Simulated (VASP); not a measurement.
```
CELL_PARAMETERS angstrom
      2.12363    -3.67824     0.00000
      2.12363     3.67824     0.00000
      0.00000     0.00000     9.65064
ATOMIC_POSITIONS crystal
  Hg 0.73814 0.00000 0.66667
  Hg 0.00000 0.73814 0.33333
  Hg 0.26186 0.26186 0.00000
  S  0.47757 0.00000 0.16667
  S  0.00000 0.47757 0.83333
  S  0.52243 0.52243 0.50000
```

Calculation: r2SCAN meta-GGA, VASP's PBE PAW potentials (set 64) (plane waves; VASP 6.6.1). Settings: 400 eV cut-off, 7×7×3 Γ-centred mesh, tetrahedra with Blöchl corrections, potentials Hg S.

The path is coarsely sampled, so an indirect gap can come out somewhat too large. Unless said otherwise, spin-orbit coupling is left out, though it shifts the bands of the heavy elements here.

### Question
What does the run give for the energy per atom (σ→0), band gap (over mesh and band path) with the smallest direct gap where there is one?

### Answer

band gap (over mesh and band path): 1.81 eV
smallest direct gap (over mesh and band path): 1.84 eV
energy per atom (σ→0): -28898 meV/atom

Only differences to runs with the same potentials and settings are physical.

The compound is HgS in the cinnabar structure. It was relaxed first, which changed the volume by +7 %.
